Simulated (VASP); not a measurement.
All values below come from PBEsol GGA, VASP's PBE PAW potentials (set 64) (plane waves; VASP).

VASP ran on this input.

### POSCAR
```
GaN
1.0
  1.5770501487  -2.7315309460   0.0000000000
  1.5770501487   2.7315309460   0.0000000000
  0.0000000000   0.0000000000   5.1381898083
Ga N
2 2
Cart
  1.5770501487  -0.9105121364   2.5698732896
  1.5770501487   0.9105121364   0.0007783854
  1.5770501487  -0.9105121364   4.5054140765
  1.5770501487   0.9105121364   1.9363191723
```

INCAR:
```
SYSTEM = GaN
PREC = Accurate; ENCUT = 620; LREAL = .FALSE.
LASPH = .TRUE.
EDIFF = 1E-6; NELM = 100; ALGO = Normal
LMAXMIX = 4
ISMEAR = 0; SIGMA = 0.05
GGA = PS
IBRION = 2; NSW = 40; ISIF = 3
EDIFFG = -0.02; PSTRESS = 50
LWAVE = .FALSE.; LCHARG = .FALSE.
```

KPOINTS:
```
Automatic mesh
0
Gamma
8 8 5
0 0 0
```

POTCAR, in this order: Ga_d N (PBE.64 set). Program: vasp_std.

Task: What does the run give for the energy per atom (σ→0), without the PV term?

Result: 
The energy per atom (σ→0) comes out as -6.564 eV/atom. The F and E0 on the last line of OSZICAR are higher, since with PSTRESS set they include the PV term: they are enthalpies of the whole cell.

OSZICAR:
```
...
DAV:   8    -0.262801203139E+02    0.21979E-01   -0.31614E-01  2300   0.901E+00    0.964E-01
DAV:   9    -0.262533443382E+02    0.26776E-01   -0.12761E-01  2360   0.629E+00    0.282E-01
DAV:  10    -0.262542463699E+02   -0.90203E-03   -0.67964E-03  1530   0.906E-01    0.114E-01
DAV:  11    -0.262541833584E+02    0.63011E-04   -0.79969E-04  2058   0.574E-01    0.162E-02
DAV:  12    -0.262541904972E+02   -0.71388E-05   -0.12959E-04  1528   0.919E-02    0.106E-02
DAV:  13    -0.262541897367E+02    0.76049E-06   -0.11670E-05  1822   0.739E-02    0.403E-03
DAV:  14    -0.262541897447E+02   -0.79544E-08   -0.19431E-06  1210   0.168E-02
   1 F= -.24872689E+02 E0= -.24872689E+02  d E =-.248727E+02
```

The compound is GaN in the wurtzite structure. It was relaxed first under an external pressure of 5 GPa.
